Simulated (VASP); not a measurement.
# Fe in VASP: single point with PBEsol

Aim: the single point of Fe with PBEsol.

All numbers are computed with VASP 6.6.1; they aren't measurements. Logs are shortened: lines on timing, memory, paths and dates and some standing lists are left out, and cuts for length are marked.

## 1. The slab as given

The cell holds a slab with vacuum, 2 atoms: a = 2.394 Å, b = 4.788 Å, c = 14.000 Å, α = 90.00°, β = 90.00°, γ = 120.00°.

The cell was built by a generator and needn't be a form met in nature.

## 2. Single point, PBEsol, collinear spin, typed start

The input, INCAR:

```
PREC = Accurate
ENCUT = 520
EDIFF = 1E-6
ISMEAR = -1
SIGMA = 0.05
LREAL = False
LASPH = True
NELM = 150
ALGO = Normal
ISIF = 2
LWAVE = False
LCHARG = False
ISPIN = 2
MAGMOM = 2.4 -2.4
LORBIT = 11
LMAXMIX = 4
GGA = PS
NBANDS = 19
```

The input, KPOINTS:

```
Automatic mesh
0
Gamma
  16 8 1
```

The input, POSCAR:

```
Fe
1.0
    2.3940000000      0.0000000000      0.0000000000
   -2.3940000000      4.1465300000      0.0000000000
    0.0000000000      0.0000000000     14.0000000000
Fe
2
Direct
    0.0000000000      0.0000000000      0.5000000000
    0.0000000000      0.5000000000      0.5000000000
```

Potentials or basis: VASP PAW PBE potentials, release 64 (Fe).

Started as:

```sh
$ cat potpaw_PBE.64/Fe/POTCAR > POTCAR
$ mpirun -np 1 vasp_std > vasp.out
```

OUTCAR:

```text
PREC = Accurate
   ENCUT = 520
   EDIFF = 1E-6
   ISMEAR = -1
   LREAL = False
   LASPH = True
   NELM = 150
   ISIF = 2
   ISPIN = 2
   LORBIT = 11
   GGA = PS

 ion  position               nearest neighbor table
   1  0.000  0.000  0.500-   2 2.39   2 2.39   2 2.39   2 2.39
   2  0.000  0.500  0.500-   1 2.39   1 2.39   1 2.39   1 2.39

  LATTYP: Found a simple orthorhombic cell.
 ALAT       =     2.3940000000
 B/A-ratio  =     1.7320509607
 C/A-ratio  =     5.8479532164

  Lattice vectors:

 A1 = (   2.3940000000,   0.0000000000,   0.0000000000)
 A2 = (   0.0000000000,   4.1465300000,   0.0000000000)
 A3 = (   0.0000000000,   0.0000000000,  14.0000000000)

Analysis of symmetry for initial positions (statically):
=====================================================================
 Subroutine PRICEL returns following result:

  LATTYP: Found a hexagonal cell.
 ALAT       =     2.3940000000
 C/A-ratio  =     5.8479532164

  Lattice vectors:

 A1 = (   2.3940000000,   0.0000000000,   0.0000000000)
 A2 = (  -1.1970000000,   2.0732650000,   0.0000000000)
 A3 = (   0.0000000000,   0.0000000000,  14.0000000000)

   2 primitive cells build up your supercell.

 Routine SETGRP: Setting up the symmetry group for a
 simple orthorhombic supercell.

 Subroutine GETGRP returns: Found  8 space group operations
 (whereof  8 operations were pure point group operations)
 out of a pool of  8 trial point group operations.

The static configuration has the point symmetry D_2h.

Analysis of symmetry for dynamics (positions and initial velocities):
=====================================================================
 Subroutine PRICEL returns following result:

  LATTYP: Found a hexagonal cell.
 ALAT       =     2.3940000000
 C/A-ratio  =     5.8479532164

  Lattice vectors:

 A1 = (   2.3940000000,   0.0000000000,   0.0000000000)
 A2 = (  -1.1970000000,   2.0732650000,   0.0000000000)
 A3 = (   0.0000000000,   0.0000000000,  14.0000000000)

   2 primitive cells build up your supercell.

 Routine SETGRP: Setting up the symmetry group for a
 simple orthorhombic supercell.

 Subroutine GETGRP returns: Found  8 space group operations
 (whereof  8 operations were pure point group operations)
 out of a pool of  8 trial point group operations.

The dynamic configuration has the point symmetry D_2h.

Analysis of structural, dynamic, and magnetic symmetry:
=====================================================================
 Subroutine PRICEL returns following result:

  LATTYP: Found a hexagonal cell.
 ALAT       =     2.3940000000
 C/A-ratio  =     5.8479532164

  Lattice vectors:

 A1 = (   2.3940000000,   0.0000000000,   0.0000000000)
 A2 = (  -1.1970000000,   2.0732650000,   0.0000000000)
 A3 = (   0.0000000000,   0.0000000000,  14.0000000000)

   2 primitive cells build up your supercell.

 Routine SETGRP: Setting up the symmetry group for a
 simple orthorhombic supercell.

 Subroutine GETGRP returns: Found  8 space group operations
 (whereof  8 operations were pure point group operations)
 out of a pool of  8 trial point group operations.

The overall configuration has the point symmetry D_2h.

 Subroutine INISYM returns: Found  8 space group operations
 (whereof  8 operations are pure point group operations),
 and found     2 'primitive' translations

----------------------------------------------------------------------------------------

                                     Primitive cell

  volume of cell :      69.4875

  direct lattice vectors                    reciprocal lattice vectors
     2.394000000  0.000000000  0.000000000     0.417710944  0.241165505  0.000000000
    -1.197000000  2.073265000  0.000000000     0.000000000  0.482331009  0.000000000
     0.000000000  0.000000000 14.000000000     0.000000000  0.000000000  0.071428571

  length of vectors
     2.394000000  2.394000159 14.000000000     0.482331041  0.482331009  0.071428571

  position of ions in fractional coordinates (direct lattice)
     0.000000000  0.000000000  0.500000000

  ion indices of the primitive-cell ions
   primitive index   ion index
                 1           1

----------------------------------------------------------------------------------------

 KPOINTS: Automatic mesh

Automatic generation of k-mesh.
 Grid dimensions read from file:
 generate k-points for:   16    8    1

 Generating k-lattice:

  Cartesian coordinates                     Fractional coordinates (reciprocal lattice)
     0.026106934  0.015072844  0.000000000     0.062500000  0.000000000  0.000000000
     0.000000000  0.030145688  0.000000000     0.000000000  0.125000000  0.000000000
     0.000000000  0.000000000  0.071428571     0.000000000  0.000000000  1.000000000

  Length of vectors
     0.030145690  0.030145688  0.071428571

  Shift w.r.t. Gamma in fractional coordinates (k-lattice)
     0.000000000  0.000000000  0.000000000

 Subroutine IBZKPT returns following result:
 ===========================================

 Found     41 irreducible k-points:

 Following reciprocal coordinates:
            Coordinates               Weight
  0.000000  0.000000  0.000000      1.000000
  0.062500  0.000000  0.000000      4.000000
  0.125000  0.000000  0.000000      4.000000
  0.187500  0.000000  0.000000      4.000000
  0.250000  0.000000  0.000000      4.000000
  0.312500 -0.000000  0.000000      4.000000
[... 16 lines left out ...]
 -0.125000  0.125000  0.000000      2.000000
  0.000000  0.250000  0.000000      2.000000
 [... further k-points ...]
   k-points           NKPTS =     41   k-points in BZ     NKDIM =     41   number of bands    NBANDS=     19
   number of dos      NEDOS =    301   number of ions     NIONS =      2
   total plane-waves  NPLWV =  69984
   dimension x,y,z NGX =    18 NGY =   36 NGZ =  108
   dimension x,y,z NGXF=    36 NGYF=   72 NGZF=  216
   ions per type =               2
   NGX,Y,Z   is equivalent  to a cutoff of  12.50, 12.50, 12.82 a.u.
   NGXF,Y,Z  is equivalent  to a cutoff of  25.00, 25.00, 25.65 a.u.
 SYSTEM =  unknown system
   PREC   = accura    normal or accurate (medium, high low for compatibility)
   ISTART =      0    job   : 0-new  1-cont  2-samecut
   ICHARG =      2    charge: 1-file 2-atom 10-const
   ISPIN  =      2    spin polarized calculation?
   LNONCOLLINEAR =      F non collinear calculations
   LSORBIT =      F    spin-orbit coupling
   LASPH  =      T    aspherical Exc in radial PAW
   ENCUT  =  520.0 eV  38.22 Ry    6.18 a.u.   4.45  8.90 26.03*2*pi/ulx,y,z
   NELM   =    150;   NELMIN=  2; NELMDL= -5     # of ELM steps
   EDIFF  = 0.1E-05   stopping-criterion for ELM
   LREAL  =      F    real-space projection
   EDIFFG = 0.1E-04   stopping-criterion for IOM
   NSW    =      0    number of steps for IOM
   IBRION =     -1    ionic relax: 0-MD 1-quasi-New 2-CG
   NFREE  =      0    steps in history (QN), initial steepest desc. (CG)
   ISIF   =      2    stress and relaxation
   ISYM   =      2    0-nonsym 1-usesym 2-fastsym
   POTIM  = 0.5000    time-step for ionic-motion
   TEBEG  =    0.0;   TEEND  =   0.0 temperature during run
   PSTRESS=    0.0 pullay stress
   NELECT =      16.0000    total number of electrons
   NUPDOWN=      -1.0000    fix difference up-down
   EMIN   =  10.00;   EMAX   =-10.00  energy-range for DOS
   EFERMI =   0.00;   METHOD = LEGACY
   ISMEAR =    -1;   SIGMA  =   0.05  broadening in eV -4-tet -1-fermi 0-gaus
   EFERMI_NEDOS =   21; number of points for ismear=-14 and -15
   IALGO  =     38    algorithm
   IMIX   =      4    mixing-type and parameters
     AMIX     =   0.40;   BMIX     =  1.00
     AMIX_MAG =   1.60;   BMIX_MAG =  1.00
  volume/ion in A,a.u.               =      69.49       468.93
  Fermi-wavevector in a.u.,A,eV,Ry     =   0.796408  1.504994  8.629717  0.634266
  Thomas-Fermi vector in A             =   1.902926
   LORBIT       =     11    0 simple, 1 ext, 2 COOP (PROOUT), +10 PAW based schemes
   GGA     = PS    functional components
   LHFCALC =     F    Hartree Fock is set to
   AEXX    =    0.0000 exact exchange contribution
   IVDW    =     0    specifies the selected vdW correction
   LEPSILON=     F    determine dielectric tensor
   LRPA    =     F    only Hartree local field effects (RPA)
 spin polarized calculation
  energy-cutoff  :      520.00
  volume of cell :      138.98
 maximum number of plane-waves:      3781
 NGX is ok and might be reduce to    18
   NGX =  9   NGY = 17   NGZ = 53

 number of electron      15.9999997 magnetization       0.0000000

 number of electron      15.9999997 magnetization      -0.0000000

 Free energy of the ion-electron system (eV)
  ---------------------------------------------------
  ext. energy  EPLUGINS =         0.00000000
  ---------------------------------------------------
  free energy    TOTEN  =       -14.06816231 eV

  energy without entropy =      -14.04170440  energy(sigma->0) =      -14.05493336

 E-fermi :  -2.9852     XC(G=0):  -3.4679

 val. band max:       -3.0337337602   @ k =   0.0625   0.0000   0.0000
 cond. band min:      -2.9765570969   @ k =   0.5000   0.2500   0.0000
 fundamental gap:      0.0571766632
 Fermi energy:        -2.9852147637

 spin component 1

 k-point     1 :       0.0000    0.0000    0.0000
  band No.  band energies     occupation
      1      -9.0905      1.00000
      2      -7.0761      1.00000
      3      -6.2018      1.00000
      4      -5.8682      1.00000
      5      -4.7117      1.00000
      6      -4.1029      1.00000
[... 505 lines left out ...]
      6      -4.3583      1.00000
[... 11 lines left out ...]
     18       6.0188      0.00000
     19       6.3615      0.00000

 [... further k-points ...]

 spin component 2

 k-point     1 :       0.0000    0.0000    0.0000
  band No.  band energies     occupation
      1      -9.0905      1.00000
      2      -7.0761      1.00000
      3      -6.2018      1.00000
      4      -5.8682      1.00000
      5      -4.7117      1.00000
      6      -4.1029      1.00000
[... 505 lines left out ...]
      6      -4.3583      1.00000
[... 11 lines left out ...]
     18       6.0188      0.00000
     19       6.3615      0.00000

 [... further k-points ...]

------------------------ aborting loop because EDIFF is reached ----------------------------------------

  FORCE on cell =-STRESS in cart. coord.  units (eV):
  Direction    XX          YY          ZZ          XY          YZ          ZX
  --------------------------------------------------------------------------------------
  -------------------------------------------------------------------------------------
  Total       -1.5243540     -0.8500014      0.0007029     -0.0000000      0.0000000      0.0000000
  in kB      -17.5735470     -9.7992585      0.0081031     -0.0000000      0.0000000      0.0000000
  external PRESSURE =      -9.1215675 kB  Pullay stress =       0.0000000 kB

 VOLUME and BASIS-vectors are now :
 -----------------------------------------------------------------------------
  energy-cutoff  :      520.00
  volume of cell :      138.98
      direct lattice vectors                 reciprocal lattice vectors
     2.394000000  0.000000000  0.000000000     0.417710944  0.241165505  0.000000000
    -2.394000000  4.146530000  0.000000000     0.000000000  0.241165505  0.000000000
     0.000000000  0.000000000 14.000000000     0.000000000  0.000000000  0.071428571

 POSITION                                       TOTAL-FORCE (eV/Angst)
 -----------------------------------------------------------------------------------
      0.00000      0.00000      7.00000         0.000000     -0.000000      0.000000
     -1.19700      2.07327      7.00000        -0.000000      0.000000      0.000000
 -----------------------------------------------------------------------------------
    total drift:                                0.000000      0.000000      0.000000

  FREE ENERGIE OF THE ION-ELECTRON SYSTEM (eV)
  ---------------------------------------------------
  free  energy   TOTEN  =       -14.0681623136 eV

  energy  without entropy=      -14.0417043965  energy(sigma->0) =      -14.05493336

 total charge

# of ion       s       p       d       tot
------------------------------------------
    1        0.534   0.413   6.157   7.104
    2        0.534   0.413   6.157   7.104
--------------------------------------------------
tot          1.068   0.827  12.314  14.208

 magnetization (x)

# of ion       s       p       d       tot
------------------------------------------
    1        0.054   0.043   2.364   2.461
    2       -0.054  -0.043  -2.364  -2.461
--------------------------------------------------
tot          0.000  -0.000   0.000   0.000
```

Run time: 2.4 min. Hardware: 1 thread of Intel Xeon 6975P-C (Granite Rapids), shared host; peak memory 0.38 GiB.

Results:

```yaml
Free_energy: -14.0682 eV
Band_gap_on_the_k_mesh: none (metal or under the smearing width)
Net_moment: 0.00 μB per cell
Site_moments: Fe +2.46, -2.46 μB
Valence_electrons_inside_the_program's_atomic_spheres: Fe 7.10
```

Caveat: the PAW data sets were made with another functional, which shifts forces and pressure a little.
